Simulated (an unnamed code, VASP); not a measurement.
# Cross-check of SnH2 between VASP and the unnamed code, part 2 of 2

Aim: how closely do two programs agree when they are given the same cell, functional and k mesh? The cell is generated by rule, not measured, and may not be a known phase. The cell is taken from a series of runs on this material, whose earlier steps may have relaxed, scaled, displaced or heated it; both programs get it as it stands.

VASP 6.6.1 and the unnamed code.

So far: Starting point; the unnamed code: zone-centre phonons, LDA; VASP: zone-centre phonons, LDA.

### Step 3. VASP: zone-centre phonons, LDA (continued)

Level of this step: LDA; plane waves and PAW (Sn_d, H); invented cell (VASP).

From OUTCAR (step 3):

```text
ion  position               nearest neighbor table
   1  0.000  0.000  0.000-   2 2.17   3 2.17   3 2.17   2 2.17   3 2.17   2 2.17
   2  0.333  0.667  0.219-   1 2.17   1 2.17   1 2.17
   3  0.667  0.333  0.781-   1 2.17   1 2.17   1 2.17

  LATTYP: Found a hexagonal cell.
 ALAT       =     3.5614188688
 C/A-ratio  =     0.8788745571

 Subroutine GETGRP returns: Found 12 space group operations
 (whereof 12 operations were pure point group operations)

The static configuration has the point symmetry D_3d.

 Found    193 irreducible k-points:

   k-points           NKPTS =    193   k-points in BZ     NKDIM =    193   number of bands    NBANDS=     14

   dimension x,y,z NGX =    28 NGY =   28 NGZ =   24
   dimension x,y,z NGXF=    56 NGYF=   56 NGZF=   48

   ENCUT  =  500.0 eV  36.75 Ry    6.06 a.u.   6.49  6.49  5.71*2*pi/ulx,y,z

   NELECT =      16.0000    total number of electrons

 k-points in reciprocal lattice and weights: Automatic mesh
   0.00000000  0.00000000  0.00000000       0.001
   0.08333333 -0.00000000  0.00000000       0.003
   0.16666667  0.00000000  0.00000000       0.003
   0.25000000  0.00000000  0.00000000       0.003
   0.33333333 -0.00000000  0.00000000       0.003
   0.41666667  0.00000000  0.00000000       0.003
   0.50000000  0.00000000  0.00000000       0.002
   0.08333333  0.08333333  0.00000000       0.003
   0.16666667  0.08333333  0.00000000       0.007
[...]
0.33333333  0.25000000  0.50000000       0.007
   0.33333333  0.33333333  0.50000000       0.001

 average (electrostatic) potential at core
       1-100.4919       2 -29.9384       3 -29.9384

  Total        0.0546596      0.0546596     -0.0105012     -0.0000000      0.0000000      0.0000000
  in kB        2.5471257      2.5471257     -0.4893523     -0.0000000      0.0000000      0.0000000
  external PRESSURE =       1.5349664 kB  Pullay stress =       0.0000000 kB

  energy-cutoff  :      500.00
  volume of cell :       34.38
      direct lattice vectors                 reciprocal lattice vectors
     3.561418869  0.000000000  0.000000000     0.280786966  0.162112431  0.000000000
    -1.780709435  3.084279214  0.000000000     0.000000000  0.324224861  0.000000000
     0.000000000  0.000000000  3.130040431     0.000000000  0.000000000  0.319484691

 POSITION                                       TOTAL-FORCE (eV/Angst)
 -----------------------------------------------------------------------------------
      0.00000      0.00000      0.00000         0.000000      0.000000      0.000000
     -0.00000      2.05619      0.68484        -0.000000      0.000000      0.007910
      1.78071      1.02809      2.44520         0.000000     -0.000000     -0.007910
 -----------------------------------------------------------------------------------
    total drift:                               -0.000000     -0.000000      0.000000

 Eigenvectors and eigenvalues of the dynamical matrix
 ----------------------------------------------------

   1 f  =   26.920594 THz   169.147079 2PiTHz  897.974351 cm-1   111.334580 meV
             X         Y         Z           dx          dy          dz
      0.000000  0.000000  0.000000    -0.000000    0.000000   -0.000000
     -0.000000  2.056186  0.684837     0.572415   -0.415140    0.000000
      1.780709  1.028093  2.445204    -0.572415    0.415140    0.000000

   2 f  =   26.920594 THz   169.147079 2PiTHz  897.974351 cm-1   111.334580 meV
             X         Y         Z           dx          dy          dz
      0.000000  0.000000  0.000000    -0.000000    0.000000    0.000000
     -0.000000  2.056186  0.684837    -0.415140   -0.572415    0.000000
      1.780709  1.028093  2.445204     0.415140    0.572415   -0.000000

   3 f  =   24.120310 THz   151.552376 2PiTHz  804.566931 cm-1    99.753541 meV
             X         Y         Z           dx          dy          dz
      0.000000  0.000000  0.000000    -0.000000    0.000000   -0.000000
     -0.000000  2.056186  0.684837    -0.000000   -0.000000   -0.707107
      1.780709  1.028093  2.445204     0.000000    0.000000    0.707107

   4 f  =   13.933220 THz    87.545005 2PiTHz  464.762201 cm-1    57.623143 meV
             X         Y         Z           dx          dy          dz
      0.000000  0.000000  0.000000    -0.000000    0.000000    0.125851
     -0.000000  2.056186  0.684837    -0.000000    0.000000   -0.701485
      1.780709  1.028093  2.445204    -0.000000    0.000000   -0.701485

   5 f  =    0.046282 THz     0.290796 2PiTHz    1.543790 cm-1     0.191406 meV
             X         Y         Z           dx          dy          dz
      0.000000  0.000000  0.000000     0.801287   -0.582975   -0.000000
     -0.000000  2.056186  0.684837     0.076883   -0.055936   -0.000000
      1.780709  1.028093  2.445204     0.076883   -0.055936   -0.000000

   6 f  =    0.046282 THz     0.290796 2PiTHz    1.543790 cm-1     0.191406 meV
             X         Y         Z           dx          dy          dz
      0.000000  0.000000  0.000000     0.582975    0.801287   -0.000000
     -0.000000  2.056186  0.684837     0.055936    0.076883   -0.000000
      1.780709  1.028093  2.445204     0.055936    0.076883   -0.000000

   7 f/i=    0.040296 THz     0.253187 2PiTHz    1.344130 cm-1     0.166651 meV
             X         Y         Z           dx          dy          dz
      0.000000  0.000000  0.000000     0.000000   -0.000000    0.992049
     -0.000000  2.056186  0.684837     0.000000   -0.000000    0.088990
      1.780709  1.028093  2.445204     0.000000   -0.000000    0.088990

   8 f/i=    7.991221 THz    50.210321 2PiTHz  266.558435 cm-1    33.049019 meV
             X         Y         Z           dx          dy          dz
      0.000000  0.000000  0.000000     0.078942    0.108848   -0.000000
     -0.000000  2.056186  0.684837    -0.411373   -0.567215   -0.000000
      1.780709  1.028093  2.445204    -0.411373   -0.567215   -0.000000

   9 f/i=    7.991221 THz    50.210321 2PiTHz  266.558435 cm-1    33.049019 meV
             X         Y         Z           dx          dy          dz
      0.000000  0.000000  0.000000    -0.108848    0.078942    0.000000
     -0.000000  2.056186  0.684837     0.567215   -0.411373    0.000000
      1.780709  1.028093  2.445204     0.567215   -0.411373    0.000000

 ELASTIC MODULI CONTR FROM IONIC RELAXATION (kBar)
 Direction    XX          YY          ZZ          XY          YZ          ZX
 --------------------------------------------------------------------------------
 XX        -174.7298   -106.9521      1.3843      0.0000     33.8885     -0.0000
 YY        -106.9521   -174.7298      1.3843      0.0000    -33.8885      0.0000
 ZZ           1.3843      1.3843     -0.0136     -0.0000      0.0000     -0.0000
 XY           0.0000      0.0000     -0.0000    -33.8889      0.0000     33.8797
 YZ          33.8885    -33.8885      0.0000      0.0000    -33.8881      0.0000
 ZX          -0.0000      0.0000     -0.0000     33.8797      0.0000    -33.8706
 --------------------------------------------------------------------------------
```

### Step 4. Side by side

Known differences besides the potentials themselves: the cutoff is 1006.82 eV in the unnamed code and 500 eV in VASP; VASP's log shows a relativistic correction to its local exchange, the unnamed code's none. Total energies have different zeros and are not compared.

Compared:

| quantity | unnamed code | VASP | difference |
| --- | --- | --- | --- |
| optical mode 1 to 2 (imaginary, printed as negative) (cm⁻¹) | -260.4 | -266.6 | +6.2 |
| optical mode 3 (cm⁻¹) | 464.1 | 464.8 | -0.15 % |
| optical mode 4 (cm⁻¹) | 802.8 | 804.6 | -0.22 % |
| optical mode 5 to 6 (cm⁻¹) | 893.7 | 898.0 | -0.47 % |

Modes are paired by rising frequency, not by their patterns, so a pair may set unlike modes beside each other; they are those without the splitting of longitudinal modes.

### Step 5. Results

```yaml
r_m_s_difference_of_the_optical_zone_centre_modes_each_program_s_sorted_by_frequency_zone_centre_phonons_lda: 4.4 cm⁻¹
```

In words: The r.m.s. difference of the optical zone-centre modes, each program's sorted by frequency is 4.4 cm⁻¹ (zone-centre phonons, LDA). 1 further pair of this series is not shown here. How closely two codes agree says nothing of how well the functional describes the real material.

Measured cost of the runs behind these results (DFPT phonons, LDA, SnH2, 3 atoms, k-mesh 12×12×12), on shared hosts:

| program | cutoff | hardware | wall time |
| --- | --- | --- | --- |
| VASP | 500 eV | 2 MPI ranks of Intel Xeon Platinum 8375C at 2.90GHz (Ice Lake) | not given |
| unnamed code | 1006.8 eV | 4 threads of Intel Xeon Platinum 8488C (Sapphire Rapids) | 34 s |

[Lines on the potential files, build, host, timing and source positions are cut from VASP's logs without a mark.]

[Logs are printed without paths, hosts, clocks, repeated set-up lines and the standing remarks that a program may print on its own settings, such as how far it seeks lower states.]

[Hosts, paths, dates, database ids (printed as entryN), source tags and the programs' standing remarks are cut or masked in the printed files.]

[VASP runs that did not converge can be left out without a line of their own.]
